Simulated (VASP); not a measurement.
# Gap, carriers and strain in SiPb, part 2 of 3

The runs below take SiPb at its given cell and follow the band edges through several levels. The cell is generated by rule, not measured, and may not be a known phase.

VASP 6.6.1, plane waves and PAW; the level of theory is named at each step.

Still holding for the runs below: The k-mesh is coarse for a metal.

So far. Step 3 (Bands on a dense mesh): At -9.3 GPa the cell is away from the equilibrium volume of this level: left free, it would shrink.

The structure was built from a prototype and need not be the compound's stable phase.

## 4. Bands with spin-orbit coupling

This step: PBEsol, spin-orbit coupling; plane waves and PAW (Pb_d, Si); invented cell (VASP 6.6.1).

Spin-orbit coupling can split and shift the band edges, more so for heavy elements, so the bands are solved again with spinors.

INCAR

```
SYSTEM = SiPb
PREC = Accurate
ENCUT = 400
EDIFF = 1E-06
NELM = 100
ISMEAR = 0
SIGMA = 0.02
LREAL = .FALSE.
ALGO = Normal
GGA = PS
LNONCOLLINEAR = .TRUE.
MAGMOM = 0 0 0 0 0 0
NBANDS = 30
GGA_COMPAT = .FALSE.
LASPH = .TRUE.
LSORBIT = .TRUE.
LORBIT = 11
LWAVE = .FALSE.
LCHARG = .FALSE.
KPAR = 4
ISIF = 2
```

POSCAR

```
SiPb
1.0
    3.9889100000      0.0000000000      0.0000000000
    0.0000000000      3.9889100000      0.0000000000
    0.0000000000      0.0000000000      3.9889100000
Pb Si
1 1
Direct
    0.0000000000      0.0000000000      0.0000000000
    0.5000000000      0.5000000000      0.5000000000
```

KPOINTS

```
Automatic mesh
0
Gamma
8 8 8
0 0 0
```

KPOINTS_OPT

```
Line mode
16
Line-mode
Reciprocal
  0.00000000   0.00000000   0.00000000 GAMMA
  0.00000000   0.50000000   0.00000000 X

  0.00000000   0.50000000   0.00000000 X
  0.50000000   0.50000000   0.00000000 M

  0.50000000   0.50000000   0.00000000 M
  0.00000000   0.00000000   0.00000000 GAMMA

  0.00000000   0.00000000   0.00000000 GAMMA
  0.50000000   0.50000000   0.50000000 R

  0.50000000   0.50000000   0.50000000 R
  0.00000000   0.50000000   0.00000000 X

  0.50000000   0.50000000   0.00000000 M
  0.50000000   0.50000000   0.50000000 R
```

PAW data sets: Pb_d and Si (PBE family, release 64).

Command:

```
$ mpirun -np 4 vasp_ncl
```

The program printed:

```text
[... set-up lines as in an earlier step ...]
 entering main loop
       N       E                     dE             d eps       ncg     rms          rms(c)
DAV:   1     0.151466852723E+03    0.15147E+03   -0.67879E+03  2108   0.968E+02
DAV:   2     0.366542313936E+01   -0.14780E+03   -0.14143E+03  2186   0.303E+02
DAV:   3    -0.810706044010E+01   -0.11772E+02   -0.11583E+02  2686   0.104E+02
DAV:   4    -0.850719007234E+01   -0.40013E+00   -0.39911E+00  2598   0.220E+01
DAV:   5    -0.852871466150E+01   -0.21525E-01   -0.21520E-01  3046   0.460E+00    0.959E-01
DAV:   6    -0.851263248217E+01    0.16082E-01   -0.23344E-02  2796   0.196E+00    0.522E-01
DAV:   7    -0.850760236654E+01    0.50301E-02   -0.12767E-02  2698   0.112E+00    0.225E-01
DAV:   8    -0.850747449696E+01    0.12787E-03   -0.60365E-04  2784   0.256E-01    0.107E-01
DAV:   9    -0.850745060977E+01    0.23887E-04   -0.15354E-04  2730   0.200E-01    0.462E-02
DAV:  10    -0.850745604392E+01   -0.54341E-05   -0.15384E-05  2412   0.455E-02    0.139E-02
DAV:  11    -0.850745716948E+01   -0.11256E-05   -0.40474E-06  2496   0.282E-02    0.369E-03
DAV:  12    -0.850745679162E+01    0.37786E-06   -0.59082E-07  1500   0.132E-02
   1 F= -.85074568E+01 E0= -.85071080E+01  d E =-.697484E-03  mag=     0.0000     0.0000    -0.0000
 Start KPOINTS_OPT (optional k-point list driver)
k-point batch [1-35\96]
       N       E                     dE             ncg
DAV:   1     0.147184198901E+04   -0.89757E+04     2100
DAV:   2    -0.375342192700E+04   -0.52253E+04     2160
DAV:   3    -0.418869409553E+04   -0.43527E+03     2646
DAV:   4    -0.420480832875E+04   -0.16114E+02     2494
DAV:   5    -0.420564669757E+04   -0.83837E+00     3134
DAV:   6    -0.420565486089E+04   -0.81633E-02     2606
DAV:   7    -0.420565508356E+04   -0.22267E-03     3134
DAV:   8    -0.420565508589E+04   -0.23275E-05     2146
DAV:   9    -0.420565508607E+04   -0.18057E-06     1568
[...]
k-point batch [71-96\96]
       N       E                     dE             ncg
DAV:   1     0.620853744472E+04   -0.12042E+05     1560
DAV:   2     0.238842807156E+04   -0.38201E+04     1638
DAV:   3     0.207691162835E+04   -0.31152E+03     1960
DAV:   4     0.206613627495E+04   -0.10775E+02     1906
DAV:   5     0.206558348431E+04   -0.55279E+00     2330
DAV:   6     0.206557563703E+04   -0.78473E-02     2012
DAV:   7     0.206557548112E+04   -0.15591E-03     2348
DAV:   8     0.206557547928E+04   -0.18429E-05     1610
DAV:   9     0.206557547915E+04   -0.13248E-06     1220
```

Run time: 66 s. Hardware: 4 MPI ranks of AMD EPYC 7R43, shared host; peak memory 1.1 GiB; 4.3 min of CPU time.

From OUTCAR (step 4):

```text
The static configuration has the point symmetry O_h .

 Found     35 irreducible k-points:

   k-points           NKPTS =     35   k-points in BZ     NKDIM =     35   number of bands    NBANDS=     30

   NELECT =      18.0000    total number of electrons

 E-fermi :   4.4133

 k-point     1 :       0.0000    0.0000    0.0000
  band No.  band energies     occupation
    ...
     16       3.6959      1.00000
     17       4.3858      0.97398
     18       4.3858      0.97398
     19       4.3858      0.97398
     20       4.3858      0.97398
     21       8.6306      0.00000
     22       8.6306      0.00000
     23       8.6306      0.00000
     24       8.6306      0.00000
     25       9.2508      0.00000
    ...

 k-point     2 :       0.1250    0.0000    0.0000
  band No.  band energies     occupation
    ...
     14      -0.3983      1.00000
     15       3.7278      1.00000
     16       3.7278      1.00000
     17       4.3377      1.00000
     18       4.3377      1.00000
     19       4.5278      0.00000
     20       4.5278      0.00000
     21       8.7428      0.00000
     22       8.7428      0.00000
     23       8.7660      0.00000
    ...

  Total       -3.6638090     -3.6638090     -3.6638090      0.0000000      0.0000000     -0.0000000
  in kB      -92.4870007    -92.4870007    -92.4870007      0.0000000      0.0000000     -0.0000000
  external PRESSURE =     -92.4870007 kB  Pullay stress =       0.0000000 kB

 POSITION                                       TOTAL-FORCE (eV/Angst)
 -----------------------------------------------------------------------------------
      0.00000      0.00000      0.00000         0.000000      0.000000      0.000000
      1.99446      1.99446      1.99446         0.000000      0.000000      0.000000
 -----------------------------------------------------------------------------------
    total drift:                               -0.000000     -0.000000     -0.000000

  FREE ENERGIE OF THE ION-ELECTRON SYSTEM (eV)
  ---------------------------------------------------
  free  energy   TOTEN  =        -8.5074567916 eV

  energy  without entropy=       -8.5067593076  energy(sigma->0) =       -8.50710805

 Spin-Orbit-Coupling matrix elements
 Ion:    1  E_soc:     -1.0390994
 Ion:    2  E_soc:     -0.0016369

 total charge
# of ion       s       p       d       tot
------------------------------------------
    1        1.397   0.639   9.810  11.846
    2        0.925   0.548   0.000   1.473
--------------------------------------------------
tot          2.322   1.187   9.810  13.319

 magnetization (x)
# of ion       s       p       d       tot
------------------------------------------
    1        0.000   0.000  -0.000   0.000
    2        0.000  -0.000   0.000   0.000
--------------------------------------------------
tot          0.000  -0.000  -0.000   0.000

 magnetization (y)
# of ion       s       p       d       tot
------------------------------------------
    1       -0.000   0.000   0.000  -0.000
    2       -0.000   0.000   0.000  -0.000
--------------------------------------------------
tot         -0.000   0.000   0.000  -0.000

 magnetization (z)
# of ion       s       p       d       tot
------------------------------------------
    1        0.000   0.000  -0.000  -0.000
    2       -0.000   0.000   0.000  -0.000
--------------------------------------------------
tot         -0.000   0.000  -0.000  -0.000

[... 7 parts as in an earlier step ...]

[... 5 further parts left out ...]
```

LASPH is switched on together with spin-orbit coupling, so the change from the scalar run holds both.

Numbers from this step:

```yaml
bands: 30
irreducible_k_points: 35
free_energy_toten: -8.507 eV
energy_at_zero_smearing: -8.507 eV
fermi_energy: 4.413 eV
pressure: -9.249 GPa
```

The spin moment in the PAW sphere vanishes on all atoms.

On-site spin-orbit energy by atom:

| atom | on-site spin-orbit energy (eV) |
| --- | --- |
| Pb1 | -1.04 |
| Si2 | 0.00 |

Electronic bands along the path, in eV, zero at the Fermi level; # counts the bands kept:

| point | #5 | #6 | #7 | #8 | #9 | #10 | #11 | #12 |
| --- | --- | --- | --- | --- | --- | --- | --- | --- |
| Γ | -0.72 | -0.72 | -0.03 | -0.03 | -0.03 | -0.03 | 4.22 | 4.22 |
| 0.53 of the way | -0.50 | -0.50 | 0.26 | 0.26 | 0.60 | 0.60 | 3.06 | 3.06 |
| X | 0.69 | 0.69 | 0.76 | 0.76 | 1.53 | 1.53 | 1.58 | 1.58 |
| 0.47 of the way | -1.66 | -1.66 | -1.27 | -1.27 | 1.72 | 1.72 | 2.52 | 2.52 |
| M | -3.50 | -3.50 | -3.10 | -3.10 | 1.97 | 1.97 | 3.31 | 3.31 |
| 0.47 of the way | -2.34 | -2.34 | 0.37 | 0.37 | 0.95 | 0.95 | 2.01 | 2.01 |
| Γ | -0.72 | -0.72 | -0.03 | -0.03 | -0.03 | -0.03 | 4.22 | 4.22 |
| 0.47 of the way | -1.73 | -1.73 | -1.32 | -1.32 | 0.48 | 0.48 | 2.75 | 2.75 |
| R | -1.59 | -1.59 | -0.90 | -0.90 | -0.90 | -0.90 | -0.87 | -0.87 |
| 0.47 of the way | -2.01 | -2.01 | -1.61 | -1.61 | -0.12 | -0.12 | 0.30 | 0.30 |
| X | 0.69 | 0.69 | 0.76 | 0.76 | 1.53 | 1.53 | 1.58 | 1.58 |
| jump to M | -3.50 | -3.50 | -3.10 | -3.10 | 1.97 | 1.97 | 3.31 | 3.31 |
| 0.47 of the way | -2.97 | -2.97 | -2.55 | -2.55 | 0.43 | 0.43 | 0.98 | 0.98 |
| R | -1.59 | -1.59 | -0.90 | -0.90 | -0.90 | -0.90 | -0.87 | -0.87 |

Of the projections kept (Pb, Si), the largest for each band there; the rest of the weight can lie on other orbitals:

| point | #5 | #6 | #7 | #8 | #9 | #10 | #11 | #12 |
| --- | --- | --- | --- | --- | --- | --- | --- | --- |
| Γ | Pb 0.59 | Pb 0.59 | Si 0.61 | Si 0.61 | Si 0.61 | Si 0.61 | Pb 1.00 | Pb 1.00 |
| X | Si 0.57 | Si 0.57 | Pb 0.71 | Pb 0.71 | Si 0.95 | Si 0.95 | Si 0.95 | Si 0.95 |
| M | Pb 0.64 | Pb 0.64 | Pb 0.54 | Pb 0.54 | Si 1.00 | Si 1.00 | Pb 0.80 | Pb 0.80 |
| Γ | Pb 0.59 | Pb 0.59 | Si 0.61 | Si 0.61 | Si 0.61 | Si 0.61 | Pb 1.00 | Pb 1.00 |
| R | Pb 1.00 | Pb 1.00 | Si 0.90 | Si 0.90 | Si 0.90 | Si 0.90 | Si 0.89 | Si 0.89 |
| X | Si 0.57 | Si 0.57 | Pb 0.71 | Pb 0.71 | Si 0.95 | Si 0.95 | Si 0.95 | Si 0.95 |

## 5. Orbitals for bands with HSE06

This step: PBE; plane waves and PAW (Pb_d, Si); invented cell (VASP 6.6.1).

The hybrid starts from PBE orbitals, which saves many expensive cycles.

INCAR

```
SYSTEM = SiPb
PREC = Accurate
ENCUT = 400
EDIFF = 1E-05
NELM = 100
ISMEAR = 0
SIGMA = 0.02
LREAL = .FALSE.
ALGO = Normal
GGA = PE
NBANDS = 15
LORBIT = 11
LWAVE = .TRUE.
LCHARG = .FALSE.
KPAR = 4
```

POSCAR is that of step 4.

KPOINTS

```
Automatic mesh
0
Gamma
4 4 4
0 0 0
```

Command:

```
$ mpirun -np 4 vasp_std
```

The program printed:

```text
[banner, memory and clock lines left out]
running    4 mpi-ranks, on    1 nodes
 distrk:  each k-point on    1 cores,    4 groups
 distr:  one band on    1 cores,    1 groups

 POSCAR found type information on POSCAR PbSi
 POSCAR found :  2 types and       2 ions
 LDA part: xc-table for (Slater+PW92), standard interpolation
 POSCAR, INCAR and KPOINTS ok, starting setup
 FFT: planning ... GRIDC
 FFT: planning ... GRID_SOFT
 FFT: planning ... GRID
 WAVECAR not read
 entering main loop
       N       E                     dE             d eps       ncg     rms          rms(c)
DAV:   1     0.118133446115E+03    0.11813E+03   -0.72274E+03   308   0.956E+02
DAV:   2    -0.568809054526E+00   -0.11870E+03   -0.11435E+03   321   0.268E+02
DAV:   3    -0.722503429091E+01   -0.66562E+01   -0.66077E+01   384   0.708E+01
DAV:   4    -0.736672697331E+01   -0.14169E+00   -0.14167E+00   373   0.125E+01
DAV:   5    -0.737271291116E+01   -0.59859E-02   -0.59858E-02   422   0.197E+00    0.112E+00
DAV:   6    -0.731978427455E+01    0.52929E-01   -0.88596E-02   377   0.307E+00    0.633E-01
DAV:   7    -0.731327614970E+01    0.65081E-02   -0.39804E-02   406   0.143E+00    0.224E-01
DAV:   8    -0.731309523526E+01    0.18091E-03   -0.40572E-03   363   0.783E-01    0.644E-02
DAV:   9    -0.731310323274E+01   -0.79975E-05   -0.39665E-04   414   0.195E-01    0.455E-02
DAV:  10    -0.731310432697E+01   -0.10942E-05   -0.37939E-05   348   0.387E-02
   1 F= -.73131043E+01 E0= -.73127404E+01  d E =-.727802E-03
 writing wavefunctions
```

Run time: 3.2 s. Hardware: 4 MPI ranks; peak memory 0.46 GiB.

Parts of OUTCAR (step 5):

```text
   k-points           NKPTS =     10   k-points in BZ     NKDIM =     10   number of bands    NBANDS=     15

   NELECT =      18.0000    total number of electrons

 E-fermi :   4.7544

 k-point     1 :       0.0000    0.0000    0.0000
  band No.  band energies     occupation
    ...
      6      -5.7044      2.00000
      7       0.0405      2.00000
      8       4.3710      2.00000
      9       4.3710      2.00000
     10       4.3710      2.00000
     11       8.8008      0.00000
     12       8.8008      0.00000
     13      10.5200      0.00000
     14      10.5200      0.00000
     15      10.5200      0.00000

  Total       -2.9274829     -2.9274829     -2.9274829      0.0000000     -0.0000000      0.0000000
  in kB      -73.8996249    -73.8996249    -73.8996249      0.0000000     -0.0000000      0.0000000
  external PRESSURE =     -73.8996249 kB  Pullay stress =       0.0000000 kB

  FREE ENERGIE OF THE ION-ELECTRON SYSTEM (eV)
  ---------------------------------------------------
  free  energy   TOTEN  =        -7.3131043270 eV

  energy  without entropy=       -7.3123765248  energy(sigma->0) =       -7.31274043

[... 7 parts as in an earlier step ...]

[... 10 further parts left out ...]
```

Numbers from this step:

* SCF cycles: 10
* bands: 15
* irreducible k-points: 10
* free energy (TOTEN): -7.313 eV
* energy at zero smearing: -7.313 eV
* Fermi energy: 4.754 eV
* pressure: -7.390 GPa

The run ends at a pressure of -7.39 GPa.

[end of part 2 of 3]

[Lines on the potential files, build, host, timing and source positions are cut from VASP's logs without a mark.]

[Logs are printed without paths, hosts, clocks, repeated set-up lines and the standing remarks that a program may print on its own settings, such as how far it seeks lower states.]

[Hosts, paths, dates, database ids (printed as entryN), source tags and the programs' standing remarks are cut or masked in the printed files.]

[In band tables of VASP the shares of atoms and orbitals are scaled to a sum of 1 inside the atoms' spheres.]
